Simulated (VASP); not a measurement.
Ge on the Si site in a 216-atom supercell of Si (diamond). Computed with PBE GGA, VASP's PBE PAW potentials (set 64) (plane waves; VASP 6.6.1). Numerical set-up: PREC = Normal, LREAL = Auto, EDIFF = 1E-5, 400 eV cut-off, 1×1×1 Γ-centred mesh, Gaussian smearing of 0.050 eV, potentials Si Ge.

The supercell is sampled at Γ alone, which is coarse: total energies, pressure and levels can be off, energies of defects by several tenths of an eV.

The cell is small, and no image-charge or alignment corrections are applied, so charged states are rough. Cells without a magnetic element ran without spin where the electron count is even or the host is a metal, so triplet states are missed.

| charge q | E(defect, q) − E(host) (eV) |
|---|---|
| +1 | -4.619 |
| 0 | 1.023 |
| -1 | 7.353 |

In the host supercell the valence-band maximum lies at 5.628 eV and the gap is 0.75 eV.

Problem. With the elements' solids or diatomic molecules as reservoirs, the host's own from the same supercell (μ(Ge) = -4.489 eV, μ(Si) = -5.411 eV), what is the formation energy of the neutral defect?

Solution. E_f = 1.023 − (-4.489) + (-5.411) = 0.10 eV.

Problem. Where do the levels between neighbouring charge states lie, counted from the valence-band maximum?

Solution. With ε(q/q−1) = E(q−1) − E(q) − E_VBM: ε(+1/0) = 0.01 eV, at or beyond a band edge, where the carrier sits in the host's band; ε(0/-1) = 0.70 eV, at or beyond a band edge, where the carrier sits in the host's band. Further states are not part of this set, so this doesn't settle which are stable.

Runs of the series that failed, ran out of time, didn't relax or are held back are left out.

The total moment is imposed (NUPDOWN), so this need not be the lowest spin state.
